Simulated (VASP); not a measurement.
Li$_{2}$S (antifluorite): the band gap from VASP (plane waves, PAW) at several levels of theory. Gaps are without spin-orbit coupling. Each level names its cell: its own relaxed one, PBE's, or the starting one. A gap is the smallest over the k-mesh and a band path; hybrids may have named points in place of the path, and GW has the mesh alone.

```tsv
level	band gap (eV)
LDA (own cell)	3.11
PBE (own cell)	3.39
PBEsol (own cell)	3.20
RPBE (own cell)	3.57
AM05 (own cell)	3.33
PBE-D4 (own cell)	3.37
optB88-vdW (own cell)	3.45
rev-vdW-DF2 (own cell)	3.35
revTPSS (own cell)	3.39
r2SCAN (own cell)	3.86
r2SCAN+rVV10 (own cell)	3.78
HSE06 (PBE cell)	4.35
```

The cell of the LDA (own cell) run:

Li$_{2}$S is taken in the cubic space group Fm-3m (No. 225), the anti-fluorite structure, Pearson symbol cF12. Lattice parameters: a = b = c = 5.566 Å, α = β = γ = 90.00°. Li on 8c sees 4 S at 2.410 Å (tetrahedral). S on 4a is surrounded by 8 Li at 2.410 Å (cubic). (Neighbours: up to the widest gap in distance over summed covalent radii, below 1.35, at either atom; cation-cation and far metal-metal contacts left out.)
(The calculation used a cell of 3 atoms; values per cell refer to that cell.)

Only levels that ran to the end are used. Left out are those held back, those with too coarse a band path, GW runs whose mesh misses a band edge, hybrids' fits of cells that aren't cubic and levels without matching references; a question may draw on a part of the rest.

The compound is Li2S in the antifluorite structure.
